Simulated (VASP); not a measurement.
OSZICAR of a VASP run on C63S:

OSZICAR:
```
...
RMM:   4    -0.573730543547E+03    0.20177E-02   -0.68181E-02   646   0.678E-01    0.839E-01
RMM:   5    -0.573731543545E+03   -0.10000E-02   -0.17069E-02   652   0.314E-01    0.254E-01
RMM:   6    -0.573731941278E+03   -0.39773E-03   -0.46235E-03   687   0.153E-01    0.129E-01
RMM:   7    -0.573731948348E+03   -0.70697E-05   -0.76631E-04   648   0.677E-02    0.481E-02
RMM:   8    -0.573731967517E+03   -0.19169E-04   -0.21682E-04   660   0.342E-02    0.251E-02
RMM:   9    -0.573731970638E+03   -0.31213E-05   -0.47395E-05   490   0.157E-02
   4 F= -.57373197E+03 E0= -.57373197E+03  d E =-.783019E-01  mag=     1.0000
       N       E                     dE             d eps       ncg     rms          rms(c)
DAV:   1    -0.574007064469E+03   -0.27510E+00   -0.35315E+01   676   0.169E+01    0.275E+00
RMM:   2    -0.574065205243E+03   -0.58141E-01   -0.73825E-01   644   0.244E+00    0.977E-01
RMM:   3    -0.574070049694E+03   -0.48445E-02   -0.97950E-02   651   0.840E-01    0.507E-01
RMM:   4    -0.574070431692E+03   -0.38200E-03   -0.14229E-02   663   0.306E-01    0.408E-01
RMM:   5    -0.574070176110E+03    0.25558E-03   -0.32658E-03   650   0.136E-01    0.175E-01
RMM:   6    -0.574070223046E+03   -0.46936E-04   -0.11763E-03   651   0.809E-02    0.516E-02
RMM:   7    -0.574070222469E+03    0.57731E-06   -0.21184E-04   659   0.359E-02    0.286E-02
RMM:   8    -0.574070223204E+03   -0.73535E-06   -0.78585E-05   563   0.182E-02
   5 F= -.57407022E+03 E0= -.57407022E+03  d E =-.416554E+00  mag=     1.0000
       N       E                     dE             d eps       ncg     rms          rms(c)
DAV:   1    -0.574064130584E+03    0.60919E-02   -0.21843E+01   678   0.132E+01    0.193E+00
RMM:   2    -0.574112539018E+03   -0.48408E-01   -0.52741E-01   644   0.201E+00    0.804E-01
RMM:   3    -0.574115319728E+03   -0.27807E-02   -0.77661E-02   651   0.725E-01    0.456E-01
RMM:   4    -0.574115324632E+03   -0.49037E-05   -0.12304E-02   661   0.277E-01    0.309E-01
RMM:   5    -0.574115254466E+03    0.70166E-04   -0.26567E-03   649   0.123E-01    0.110E-01
RMM:   6    -0.574115329051E+03   -0.74585E-04   -0.74764E-04   666   0.639E-02    0.523E-02
RMM:   7    -0.574115337282E+03   -0.82309E-05   -0.13378E-04   649   0.282E-02    0.271E-02
RMM:   8    -0.574115339520E+03   -0.22378E-05   -0.42267E-05   468   0.142E-02
   6 F= -.57411534E+03 E0= -.57411534E+03  d E =-.451163E-01  mag=     1.0000
       N       E                     dE             d eps       ncg     rms          rms(c)
DAV:   1    -0.574138223726E+03   -0.22886E-01   -0.31144E+00   712   0.499E+00    0.731E-01
RMM:   2    -0.574144671593E+03   -0.64479E-02   -0.74858E-02   644   0.757E-01    0.291E-01
RMM:   3    -0.574145073466E+03   -0.40187E-03   -0.11141E-02   651   0.272E-01    0.150E-01
RMM:   4    -0.574145110970E+03   -0.37503E-04   -0.17485E-03   667   0.104E-01    0.101E-01
RMM:   5    -0.574145099962E+03    0.11007E-04   -0.34037E-04   651   0.441E-02    0.386E-02
RMM:   6    -0.574145107392E+03   -0.74297E-05   -0.99105E-05   634   0.234E-02
   7 F= -.57414511E+03 E0= -.57414511E+03  d E =-.748842E-01  mag=     1.0000
       N       E                     dE             d eps       ncg     rms          rms(c)
DAV:   1    -0.574154383198E+03   -0.92832E-02   -0.44481E+00   696   0.596E+00    0.835E-01
RMM:   2    -0.574164038816E+03   -0.96556E-02   -0.11002E-01   644   0.895E-01    0.375E-01
RMM:   3    -0.574165061411E+03   -0.10226E-02   -0.17894E-02   651   0.328E-01    0.218E-01
RMM:   4    -0.574165122070E+03   -0.60660E-04   -0.27754E-03   665   0.126E-01    0.127E-01
RMM:   5    -0.574165101052E+03    0.21018E-04   -0.58886E-04   650   0.570E-02    0.555E-02
RMM:   6    -0.574165119099E+03   -0.18047E-04   -0.15276E-04   656   0.290E-02    0.250E-02
RMM:   7    -0.574165121252E+03   -0.21529E-05   -0.29698E-05   434   0.124E-02
   8 F= -.57416512E+03 E0= -.57416512E+03  d E =-.200139E-01  mag=     1.0000
       N       E                     dE             d eps       ncg     rms          rms(c)
DAV:   1    -0.574166938281E+03   -0.18192E-02   -0.25947E-01   728   0.144E+00    0.192E-01
RMM:   2    -0.574167470939E+03   -0.53266E-03   -0.63622E-03   644   0.215E-01    0.887E-02
RMM:   3    -0.574167532603E+03   -0.61664E-04   -0.10400E-03   651   0.788E-02    0.538E-02
RMM:   4    -0.574167536397E+03   -0.37939E-05   -0.16187E-04   665   0.301E-02    0.315E-02
RMM:   5    -0.574167534861E+03    0.15355E-05   -0.32971E-05   451   0.135E-02
   9 F= -.57416753E+03 E0= -.57416753E+03  d E =-.224275E-01  mag=     1.0000
       N       E                     dE             d eps       ncg     rms          rms(c)
DAV:   1    -0.574175908447E+03   -0.83721E-02   -0.16235E+00   686   0.362E+00    0.363E-01
RMM:   2    -0.574177935229E+03   -0.20268E-02   -0.25906E-02   644   0.449E-01    0.174E-01
RMM:   3    -0.574178154232E+03   -0.21900E-03   -0.46377E-03   651   0.165E-01    0.101E-01
RMM:   4    -0.574178192430E+03   -0.38198E-04   -0.75610E-04   660   0.654E-02    0.670E-02
RMM:   5    -0.574178196584E+03   -0.41537E-05   -0.16640E-04   656   0.277E-02    0.267E-02
RMM:   6    -0.574178200913E+03   -0.43294E-05   -0.35612E-05   456   0.146E-02
  10 F= -.57417820E+03 E0= -.57417820E+03  d E =-.106661E-01  mag=     1.0000
       N       E                     dE             d eps       ncg     rms          rms(c)
DAV:   1    -0.574178272762E+03   -0.76178E-04   -0.16314E-02   760   0.362E-01    0.369E-02
RMM:   2    -0.574178294807E+03   -0.22045E-04   -0.27427E-04   644   0.461E-02    0.177E-02
RMM:   3    -0.574178297793E+03   -0.29859E-05   -0.51451E-05   503   0.170E-02    0.105E-02
RMM:   4    -0.574178298239E+03   -0.44541E-06   -0.73860E-06   387   0.663E-03
  11 F= -.57417830E+03 E0= -.57417830E+03  d E =-.107634E-01  mag=     1.0000
       N       E                     dE             d eps       ncg     rms          rms(c)
DAV:   1    -0.574181459241E+03   -0.31614E-02   -0.10248E+00   696   0.282E+00    0.364E-01
RMM:   2    -0.574182658405E+03   -0.11992E-02   -0.16362E-02   644   0.349E-01    0.140E-01
RMM:   3    -0.574182781448E+03   -0.12304E-03   -0.29662E-03   651   0.130E-01    0.786E-02
RMM:   4    -0.574182800441E+03   -0.18993E-04   -0.51524E-04   665   0.530E-02    0.517E-02
RMM:   5    -0.574182804856E+03   -0.44149E-05   -0.10834E-04   595   0.228E-02    0.247E-02
RMM:   6    -0.574182807302E+03   -0.24462E-05   -0.23720E-05   423   0.110E-02
  12 F= -.57418281E+03 E0= -.57418281E+03  d E =-.450906E-02  mag=     1.0000
       N       E                     dE             d eps       ncg     rms          rms(c)
DAV:   1    -0.574182810281E+03   -0.54251E-05   -0.97815E-04   744   0.873E-02    0.125E-02
RMM:   2    -0.574182811215E+03   -0.93377E-06   -0.14000E-05   385   0.103E-02    0.516E-03
RMM:   3    -0.574182811219E+03   -0.44274E-08   -0.18266E-06   378   0.360E-03    0.267E-03
RMM:   4    -0.574182811204E+03    0.14847E-07   -0.23409E-07   145   0.155E-03
  13 F= -.57418281E+03 E0= -.57418281E+03  d E =-.451297E-02  mag=     1.0000
       N       E                     dE             d eps       ncg     rms          rms(c)
DAV:   1    -0.574184262795E+03   -0.14516E-02   -0.50380E-01   680   0.199E+00    0.244E-01
RMM:   2    -0.574184743490E+03   -0.48070E-03   -0.72942E-03   644   0.234E-01    0.101E-01
RMM:   3    -0.574184787899E+03   -0.44408E-04   -0.14380E-03   651   0.892E-02    0.497E-02
RMM:   4    -0.574184805943E+03   -0.18044E-04   -0.26056E-04   672   0.370E-02    0.353E-02
RMM:   5    -0.574184808824E+03   -0.28815E-05   -0.47665E-05   465   0.147E-02
  14 F= -.57418481E+03 E0= -.57418481E+03  d E =-.199762E-02  mag=     1.0000
       N       E                     dE             d eps       ncg     rms          rms(c)
DAV:   1    -0.574184811977E+03   -0.60342E-05   -0.12245E-03   744   0.985E-02    0.142E-02
RMM:   2    -0.574184813400E+03   -0.14224E-05   -0.16620E-05   387   0.113E-02    0.624E-03
RMM:   3    -0.574184813393E+03    0.62864E-08   -0.21777E-06   371   0.382E-03    0.246E-03
RMM:   4    -0.574184813385E+03    0.80836E-08   -0.23172E-07   137   0.149E-03
  15 F= -.57418481E+03 E0= -.57418481E+03  d E =-.200218E-02  mag=     1.0000
       N       E                     dE             d eps       ncg     rms          rms(c)
DAV:   1    -0.574185495168E+03   -0.68177E-03   -0.16973E-01   664   0.117E+00    0.117E-01
RMM:   2    -0.574185635479E+03   -0.14031E-03   -0.21682E-03   644   0.128E-01    0.559E-02
RMM:   3    -0.574185655423E+03   -0.19944E-04   -0.48927E-04   652   0.503E-02    0.282E-02
RMM:   4    -0.574185663185E+03   -0.77623E-05   -0.88980E-05   585   0.212E-02
  16 F= -.57418566E+03 E0= -.57418566E+03  d E =-.849800E-03  mag=     1.0000
       N       E                     dE             d eps       ncg     rms          rms(c)
DAV:   1    -0.574185670497E+03   -0.15074E-04   -0.10337E-03   744   0.901E-02    0.126E-02
RMM:   2    -0.574185671670E+03   -0.11727E-05   -0.17124E-05   388   0.114E-02    0.824E-03
RMM:   3    -0.574185671829E+03   -0.15894E-06   -0.36577E-06   367   0.429E-03    0.464E-03
RMM:   4    -0.574185671882E+03   -0.53311E-07   -0.56272E-07   179   0.191E-03
  17 F= -.57418567E+03 E0= -.57418567E+03  d E =-.858497E-03  mag=     1.0000
       N       E                     dE             d eps       ncg     rms          rms(c)
DAV:   1    -0.574185988963E+03   -0.31713E-03   -0.12190E-01   680   0.988E-01    0.101E-01
RMM:   2    -0.574186096295E+03   -0.10733E-03   -0.16452E-03   644   0.112E-01    0.448E-02
RMM:   3    -0.574186111186E+03   -0.14891E-04   -0.34730E-04   655   0.425E-02    0.300E-02
RMM:   4    -0.574186112675E+03   -0.14886E-05   -0.58148E-05   512   0.176E-02
  18 F= -.57418611E+03 E0= -.57418611E+03  d E =-.440792E-03  mag=     1.0000
```

**Question.** Which electronic solver shows in the log?

**Answer.** Both blocked Davidson (DAV) and RMM-DIIS (RMM) show: each ionic step opens with Davidson and goes on with RMM-DIIS, as ALGO = Fast does. The INCAR had ALGO = Fast.

**Question.** How was spin treated?

**Answer.** Collinear spin (ISPIN = 2): the summary line carries one mag value, 1.00 μB in the cell.

**Question.** Can the final energy be trusted as converged?

**Answer.** The run converged. It stopped with EDIFF = 1E-5, NELM = 100, NSW = 60 and EDIFFG = -0.03 after 18 ionic steps (PBE GGA, plane waves, VASP's PBE PAW potentials (set 64)).  The cell is charged, with a uniform compensating background. The supercell is sampled at Γ alone, which is coarse: total energies, pressure and levels can be off, energies of defects by several tenths of an eV.

The cell is a supercell with a defect, built from C (diamond): S_C, charge +1. The total moment is imposed (NUPDOWN), so this need not be the lowest spin state.
